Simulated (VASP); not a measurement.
# Lattice vibrations of MgI2, part 3 of 5

How does the lattice of MgI2 vibrate? The start is a cell from a database of measured crystal structures.

VASP 6.6.1; LDA; plane waves and PAW (I, Mg).

So far. Step 3 (Relax the host again, on a new basis): The start already met the threshold, so nothing moved. Step 4 (Tight relaxation): The run ended after 9 ionic steps, 0.000 eV below its first step, once forces and stress met EDIFFG = -0.002. The relaxed cell has a = 4.071, c = 6.682 Å (conventional setting).

The database entry behind the starting cell has ideal inner coordinates that were not refined, so it need not match the best structure at ambient conditions.

## (5) Born charges and dielectric tensor

In a polar insulator long-range dipole fields split longitudinal from transverse optical modes; these two tensors supply that term.

INCAR reads:

```
SYSTEM = MgI2
PREC = Accurate
ENCUT = 350
EDIFF = 1E-08
NELM = 120
ISMEAR = 0
SIGMA = 0.05
LREAL = .FALSE.
ALGO = Normal
GGA = CA
NBANDS = 14
LWAVE = .FALSE.
LCHARG = .FALSE.
KPAR = 4
LASPH = .TRUE.
LEPSILON = .TRUE.
```

POSCAR reads:

```
MgI2
1.0
    4.0707624082      0.0000000000      0.0000000000
   -2.0353812040      3.5253836583      0.0000000000
    0.0000000000      0.0000000000      6.6823656383
I Mg
2 1
Direct
    0.6666666667      0.3333333333      0.7521270624
    0.3333333333      0.6666666667      0.2478729376
    0.0000000000      0.0000000000      0.0000000000
```

KPOINTS reads:

```
Automatic mesh
0
Gamma
8 8 4
0 0 0
```

PAW data sets: I and Mg (LDA family, release 64).

On the command line:

```console
$ mpirun -np 4 vasp_std
```

Output:

```text
[... set-up lines as in an earlier step ...]
 entering main loop
       N       E                     dE             d eps       ncg     rms          rms(c)
DAV:   1     0.612309607536E+02    0.61231E+02   -0.46832E+03   980   0.654E+02
DAV:   2    -0.452389603409E+01   -0.65755E+02   -0.60683E+02  1320   0.123E+02
DAV:   3    -0.916602412120E+01   -0.46421E+01   -0.46265E+01  1292   0.376E+01
DAV:   4    -0.925266411956E+01   -0.86640E-01   -0.86632E-01  1360   0.631E+00
DAV:   5    -0.925327760326E+01   -0.61348E-03   -0.61348E-03  1274   0.473E-01    0.448E+00
DAV:   6    -0.913129420532E+01    0.12198E+00   -0.99910E-02  1082   0.163E+00    0.293E+00
DAV:   7    -0.909958396476E+01    0.31710E-01   -0.99885E-02  1136   0.159E+00    0.549E-01
DAV:   8    -0.909680997925E+01    0.27740E-02   -0.84442E-03  1070   0.522E-01    0.225E-01
DAV:   9    -0.909677265269E+01    0.37327E-04   -0.66543E-04  1292   0.148E-01    0.105E-01
DAV:  10    -0.909676103862E+01    0.11614E-04   -0.35202E-05  1172   0.392E-02    0.380E-02
DAV:  11    -0.909676047551E+01    0.56311E-06   -0.26394E-06  1256   0.102E-02    0.262E-02
DAV:  12    -0.909676021422E+01    0.26129E-06   -0.47591E-07  1196   0.411E-03    0.888E-03
DAV:  13    -0.909676023190E+01   -0.17689E-07   -0.37670E-08  1214   0.114E-03    0.106E-02
DAV:  14    -0.909676019362E+01    0.38284E-07   -0.74072E-08  1160   0.126E-03    0.338E-03
DAV:  15    -0.909676018946E+01    0.41649E-08   -0.21322E-08   868   0.853E-04
   1 F= -.90967602E+01 E0= -.90967602E+01  d E =-.254273E-15
 Linear response reoptimize wavefunctions to high precision
DAV:   1    -0.909676018865E+01    0.80604E-09   -0.45649E-09  1106   0.424E-04
DAV:   2    -0.909676018862E+01    0.33879E-10   -0.79103E-11   586   0.724E-05
 Linear response G [H, r] |phi>, progress :
  Direction:   1
       N       E                     dE             d eps       ncg     rms
RMM:   1    -0.859732001561E+02   -0.85973E+02    0.10498E+02  2278   0.601E+01
RMM:   2    -0.713458879261E+02    0.14627E+02   -0.66755E+00  1765   0.142E+01
RMM:   3    -0.714225019721E+02   -0.76614E-01   -0.15585E-01  1761   0.274E+00
RMM:   4    -0.714245434009E+02   -0.20414E-02   -0.51971E-03  1834   0.450E-01
RMM:   5    -0.714246157682E+02   -0.72367E-04   -0.25480E-04  1850   0.106E-01
RMM:   6    -0.714246196177E+02   -0.38495E-05   -0.12408E-05  1919   0.213E-02
RMM:   7    -0.714246197945E+02   -0.17689E-06    0.20651E-06  1905   0.533E-03
RMM:   8    -0.714246197194E+02    0.75156E-07    0.14773E-05  1901   0.118E-03
RMM:   9    -0.714246197496E+02   -0.30183E-07   -0.16399E-05  1864   0.332E-04
RMM:  10    -0.714246198596E+02   -0.11007E-06    0.20103E-05  1451   0.105E-04
RMM:  11    -0.714246201151E+02   -0.25546E-06    0.94431E-06  1102   0.628E-05
RMM:  12    -0.714246200842E+02    0.30925E-07    0.88355E-06   976   0.581E-05
RMM:  13    -0.714246200970E+02   -0.12872E-07    0.45338E-06   849   0.580E-05
RMM:  14    -0.714246200806E+02    0.16457E-07    0.77906E-06   801   0.579E-05
 Linear response G [H, r] |phi>, progress :
  Direction:   2
       N       E                     dE             d eps       ncg     rms
RMM:   1    -0.849846501727E+02   -0.84985E+02    0.10526E+02  2207   0.600E+01
RMM:   2    -0.741316626834E+02    0.10853E+02   -0.60375E+00  1764   0.135E+01
RMM:   3    -0.742022128155E+02   -0.70550E-01   -0.14268E-01  1741   0.259E+00
RMM:   4    -0.742040993414E+02   -0.18865E-02   -0.47153E-03  1819   0.441E-01
RMM:   5    -0.742041776718E+02   -0.78330E-04   -0.24645E-04  1845   0.103E-01
RMM:   6    -0.742041810361E+02   -0.33643E-05   -0.11287E-05  1901   0.216E-02
RMM:   7    -0.742041814762E+02   -0.44015E-06   -0.21995E-07  1900   0.540E-03
RMM:   8    -0.742041819561E+02   -0.47991E-06    0.35393E-05  1899   0.125E-03
RMM:   9    -0.742041816841E+02    0.27207E-06    0.34905E-05  1885   0.355E-04
RMM:  10    -0.742041817292E+02   -0.45156E-07    0.14998E-05  1459   0.123E-04
RMM:  11    -0.742041819487E+02   -0.21951E-06   -0.80639E-06  1122   0.766E-05
RMM:  12    -0.742041819598E+02   -0.11024E-07   -0.51876E-06   953   0.726E-05
RMM:  13    -0.742041819560E+02    0.37203E-08   -0.52878E-06   815   0.725E-05
RMM:  14    -0.742041819494E+02    0.66478E-08   -0.50241E-06   771   0.725E-05
 Linear response G [H, r] |phi>, progress :
  Direction:   3
       N       E                     dE             d eps       ncg     rms
RMM:   1    -0.876487631017E+02   -0.87649E+02    0.10358E+02  2229   0.602E+01
RMM:   2    -0.727786192869E+02    0.14870E+02   -0.76045E+00  1738   0.147E+01
RMM:   3    -0.728440424342E+02   -0.65423E-01   -0.19874E-01  1736   0.279E+00
RMM:   4    -0.728456352437E+02   -0.15928E-02   -0.59465E-03  1793   0.462E-01
RMM:   5    -0.728457216875E+02   -0.86444E-04   -0.27465E-04  1841   0.105E-01
RMM:   6    -0.728457260284E+02   -0.43409E-05   -0.14942E-05  1905   0.222E-02
RMM:   7    -0.728457264499E+02   -0.42146E-06   -0.15039E-05  1902   0.549E-03
RMM:   8    -0.728457267806E+02   -0.33070E-06   -0.56776E-05  1840   0.129E-03
RMM:   9    -0.728457266397E+02    0.14092E-06   -0.26124E-05  1851   0.358E-04
RMM:  10    -0.728457260280E+02    0.61162E-06    0.11230E-05  1498   0.115E-04
RMM:  11    -0.728457261016E+02   -0.73520E-07    0.11186E-05  1143   0.688E-05
RMM:  12    -0.728457260995E+02    0.20535E-08    0.48717E-06   959   0.651E-05
RMM:  13    -0.728457260983E+02    0.12247E-08    0.55829E-06   817   0.649E-05
RMM:  14    -0.728457260974E+02    0.88836E-09    0.32179E-06   748   0.649E-05
 Linear response to external field (no local field effect), progress :
  Direction:   1
       N       E                     dE             d eps       ncg     rms          rms(c)
RMM:   1    -0.106404883343E+01   -0.10640E+01   -0.30569E+00  2071   0.354E+00
RMM:   2    -0.108022367925E+01   -0.16175E-01   -0.18816E-02  1737   0.688E-01
RMM:   3    -0.108040204952E+01   -0.17837E-03   -0.38318E-04  1746   0.116E-01
RMM:   4    -0.108040680759E+01   -0.47581E-05   -0.16113E-05  1804   0.197E-02
RMM:   5    -0.108040690730E+01   -0.99709E-07   -0.67452E-07  1848   0.475E-03
RMM:   6    -0.108040691782E+01   -0.10518E-07   -0.35477E-08  1847   0.871E-04
RMM:   7    -0.108040691782E+01    0.10754E-11   -0.21636E-09  1688   0.208E-04
 change of polarisation eV/A/(eV/A) component  1 :     2.161    -0.584    -0.043
 dielectric tensor                  component  1 :     5.077    -1.102    -0.081
 Linear response to external field (no local field effect), progress :
  Direction:   2
       N       E                     dE             d eps       ncg     rms          rms(c)
RMM:   1    -0.118459318879E+01   -0.11846E+01   -0.35431E+00  2056   0.361E+00
RMM:   2    -0.120046259513E+01   -0.15869E-01   -0.18975E-02  1725   0.694E-01
RMM:   3    -0.120065102809E+01   -0.18843E-03   -0.40270E-04  1728   0.118E-01
RMM:   4    -0.120065607031E+01   -0.50422E-05   -0.16708E-05  1793   0.199E-02
RMM:   5    -0.120065618720E+01   -0.11689E-06   -0.71210E-07  1834   0.487E-03
RMM:   6    -0.120065619842E+01   -0.11221E-07   -0.38643E-08  1830   0.890E-04
RMM:   7    -0.120065619837E+01    0.51456E-10    0.47151E-10  1697   0.220E-04
 change of polarisation eV/A/(eV/A) component  2 :    -0.584     2.401    -0.143
 dielectric tensor                  component  2 :    -1.102     5.531    -0.271
 Linear response to external field (no local field effect), progress :
  Direction:   3
       N       E                     dE             d eps       ncg     rms          rms(c)
RMM:   1    -0.108003704628E+01   -0.10800E+01   -0.30826E+00  2068   0.346E+00
RMM:   2    -0.109554934590E+01   -0.15512E-01   -0.20122E-02  1722   0.684E-01
RMM:   3    -0.109570793857E+01   -0.15859E-03   -0.36120E-04  1712   0.113E-01
RMM:   4    -0.109571165871E+01   -0.37201E-05   -0.15092E-05  1791   0.187E-02
RMM:   5    -0.109571173397E+01   -0.75268E-07   -0.61961E-07  1826   0.463E-03
RMM:   6    -0.109571174253E+01   -0.85515E-08   -0.30744E-08  1822   0.826E-04
 change of polarisation eV/A/(eV/A) component  3 :    -0.043    -0.143     2.191
 dielectric tensor                  component  3 :    -0.081    -0.271     5.135
 Linear response to external field, progress :
  Direction:   1
       N       E                     dE             d eps       ncg     rms          rms(c)
RMM:   1    -0.112345352416E+01   -0.11235E+01   -0.32913E+00  4571   0.358E+00
RMM:   2    -0.114034385467E+01   -0.16890E-01   -0.18338E-02  3814   0.674E-01    0.222E+00
RMM:   3    -0.104138760709E+01    0.98956E-01   -0.10840E-01  3656   0.137E+00    0.108E+00
RMM:   4    -0.106080555776E+01   -0.19418E-01   -0.95783E-02  3788   0.129E+00    0.208E-01
RMM:   5    -0.108003697275E+01   -0.19231E-01   -0.17247E-03  3958   0.248E-01    0.303E-02
RMM:   6    -0.108024218804E+01   -0.20522E-03   -0.11202E-04  4126   0.540E-02    0.150E-02
RMM:   7    -0.108047722645E+01   -0.23504E-03   -0.26631E-06  4104   0.983E-03    0.954E-03
RMM:   8    -0.108070979398E+01   -0.23257E-03   -0.13937E-06  4039   0.650E-03    0.129E-03
RMM:   9    -0.108070816133E+01    0.16326E-05   -0.53613E-07  4189   0.226E-03    0.647E-04
RMM:  10    -0.108071767531E+01   -0.95140E-05   -0.10383E-06  4005   0.983E-04    0.715E-05
RMM:  11    -0.108071688379E+01    0.79152E-06   -0.55179E-07  4190   0.182E-04    0.275E-05
RMM:  12    -0.108071694773E+01   -0.63944E-07   -0.92420E-08  2475   0.495E-05    0.101E-05
RMM:  13    -0.108071671777E+01    0.22996E-06   -0.33634E-09  1586   0.411E-05    0.507E-06
 change of polarisation eV/A/(eV/A) component  1 :     1.988    -0.342     0.016
 dielectric tensor                  component  1 :     4.750    -0.645     0.031
 Linear response to external field, progress :
  Direction:   2
       N       E                     dE             d eps       ncg     rms          rms(c)
RMM:   1    -0.112446957236E+01   -0.11245E+01   -0.33015E+00  4625   0.354E+00
RMM:   2    -0.114034428352E+01   -0.15875E-01   -0.18266E-02  3845   0.673E-01    0.222E+00
RMM:   3    -0.104147624304E+01    0.98868E-01   -0.10908E-01  3690   0.137E+00    0.108E+00
RMM:   4    -0.106098532947E+01   -0.19509E-01   -0.98151E-02  3790   0.130E+00    0.210E-01
RMM:   5    -0.107999351930E+01   -0.19008E-01   -0.18465E-03  3983   0.251E-01    0.353E-02
RMM:   6    -0.108024282908E+01   -0.24931E-03   -0.12596E-04  4114   0.564E-02    0.193E-02
RMM:   7    -0.108042459594E+01   -0.18177E-03   -0.33781E-06  4137   0.104E-02    0.147E-02
RMM:   8    -0.108071598546E+01   -0.29139E-03   -0.26369E-06  3978   0.890E-03    0.363E-03
RMM:   9    -0.108070291552E+01    0.13070E-04    0.26233E-07  4206   0.314E-03    0.744E-04
RMM:  10    -0.108071794203E+01   -0.15027E-04   -0.42193E-07  4003   0.109E-03    0.664E-04
RMM:  11    -0.108071706754E+01    0.87449E-06   -0.24598E-07  4292   0.217E-04    0.266E-04
RMM:  12    -0.108071713328E+01   -0.65736E-07    0.87580E-10  3322   0.749E-05    0.743E-05
RMM:  13    -0.108071667204E+01    0.46124E-06    0.10336E-08  1682   0.335E-05    0.466E-05
RMM:  14    -0.108071660288E+01    0.69166E-07    0.74405E-09  1188   0.318E-05    0.134E-05
RMM:  15    -0.108071660729E+01   -0.44171E-08    0.57582E-09  1058   0.324E-05    0.750E-06
 change of polarisation eV/A/(eV/A) component  2 :    -0.341     1.988    -0.000
 dielectric tensor                  component  2 :    -0.643     4.750    -0.000
 Linear response to external field, progress :
  Direction:   3
       N       E                     dE             d eps       ncg     rms          rms(c)
RMM:   1    -0.108003704628E+01   -0.10800E+01   -0.30826E+00  2068   0.346E+00
RMM:   2    -0.109554934503E+01   -0.15512E-01   -0.20122E-02  1725   0.684E-01    0.274E+00
RMM:   3    -0.941662066776E+00    0.15389E+00   -0.13766E-01  1671   0.155E+00    0.133E+00
RMM:   4    -0.943553903240E+00   -0.18918E-02   -0.11167E-01  1698   0.126E+00    0.467E-01
RMM:   5    -0.963866557996E+00   -0.20313E-01   -0.66782E-03  1734   0.381E-01    0.157E-01
RMM:   6    -0.961343220965E+00    0.25233E-02   -0.24597E-04  1790   0.722E-02    0.594E-02
RMM:   7    -0.962153203542E+00   -0.80998E-03   -0.11560E-04  1793   0.426E-02    0.156E-02
RMM:   8    -0.962050404118E+00    0.10280E-03   -0.37032E-06  1840   0.928E-03    0.441E-03
RMM:   9    -0.961907168618E+00    0.14324E-03   -0.10842E-06  1857   0.441E-03    0.961E-04
RMM:  10    -0.961884989629E+00    0.22179E-04    0.20832E-06  1891   0.127E-03    0.740E-04
RMM:  11    -0.961876261076E+00    0.87286E-05   -0.37541E-07  1864   0.504E-04    0.147E-04
RMM:  12    -0.961872681303E+00    0.35798E-05   -0.60393E-07  1676   0.132E-04    0.716E-05
RMM:  13    -0.961872346689E+00    0.33461E-06    0.12629E-07   990   0.337E-05    0.321E-05
RMM:  14    -0.961872430545E+00   -0.83856E-07    0.15913E-07   647   0.391E-05    0.680E-06
 change of polarisation eV/A/(eV/A) component  3 :    -0.048    -0.133     1.766
 dielectric tensor                  component  3 :    -0.091    -0.252     4.332
 Born effective charges drift removed
```

Elapsed: 1.9 min, on 4 MPI ranks of AMD EPYC 7R43, shared host; peak memory 1 GiB.

OUTCAR, selected parts (step 5):

```text
   ENCUT  =  350.0 eV  25.72 Ry    5.07 a.u.   6.21  6.21 10.19*2*pi/ulx,y,z

   NELECT =      16.0000    total number of electrons

  Total       -0.0008970     -0.0008970      0.0004152     -0.0000000      0.0000000      0.0000000
  in kB       -0.0149867     -0.0149867      0.0069372     -0.0000000      0.0000000      0.0000000
  external PRESSURE =      -0.0076787 kB  Pullay stress =       0.0000000 kB

 POSITION                                       TOTAL-FORCE (eV/Angst)
 -----------------------------------------------------------------------------------
      2.03538      1.17513      5.02599         0.000000      0.000000     -0.001461
     -0.00000      2.35026      1.65638        -0.000000      0.000000      0.001461
      0.00000      0.00000      0.00000         0.000000      0.000000     -0.000000
 -----------------------------------------------------------------------------------
    total drift:                                0.000000     -0.000000     -0.000000

 MACROSCOPIC STATIC DIELECTRIC TENSOR (including local field effects in DFT)
 ------------------------------------------------------
           4.750496     0.000000     0.000000
           0.000000     4.750496     0.000000
           0.000000     0.000000     4.331893
 ------------------------------------------------------

 PIEZOELECTRIC TENSOR (including local field effects)  for field in x, y, z        (C/m^2)
          XX          YY          ZZ          XY          YZ          ZX
  --------------------------------------------------------------------------------
  x     0.00000     0.00000     0.00000     0.00000     0.00000     0.00000
  y     0.00000     0.00000     0.00000     0.00000     0.00000     0.00000
  z     0.00000     0.00000     0.00000     0.00000     0.00000     0.00000

 BORN EFFECTIVE CHARGES (including local field effects) (in |e|, cummulative output)
 ---------------------------------------------------------------------------------
 ion    1
    1    -1.22758    -0.00000    -0.00000
    2    -0.00000    -1.22758     0.00000
    3    -0.00000     0.00000    -0.82551
 ion    2
    1    -1.22758    -0.00000    -0.00000
    2    -0.00000    -1.22758     0.00000
    3    -0.00000     0.00000    -0.82551
 ion    3
    1     2.45515     0.00000    -0.00000
    2     0.00000     2.45515     0.00000
    3     0.00000     0.00000     1.65103

[... 5 parts as in an earlier step ...]

[... 5 further parts left out ...]
```

Energies printed during the response cycles are not total energies of the cell.

Numbers from this step:

| Quantity | Value |
| --- | --- |
| pressure | -7.68e-4 GPa |

Electronic dielectric tensor with local fields:

```
4.75 0.00 0.00
0.00 4.75 0.00
0.00 0.00 4.33
```

Born effective charge (e), principal values of the symmetric part by kind of site:

| atom | atoms with these values | low | middle | high | mean |
| --- | --- | --- | --- | --- | --- |
| I1 | 2 | -1.23 | -1.23 | -0.83 | -1.09 |
| Mg3 | 1 | 1.65 | 2.46 | 2.46 | 2.19 |

In full for I1:

```
-1.23  0.00  0.00
 0.00 -1.23  0.00
 0.00  0.00 -0.83
```

(Continued in part 4 of 5.)

[Lines on the potential files, build, host, timing and source positions are cut from VASP's logs without a mark.]

[Logs are printed without paths, hosts, clocks, repeated set-up lines and the standing remarks that a program may print on its own settings, such as how far it seeks lower states.]

[Hosts, paths, dates, database ids (printed as entryN), source tags and the programs' standing remarks are cut or masked in the printed files.]

[Runs that stopped without an error message from VASP are left out.]
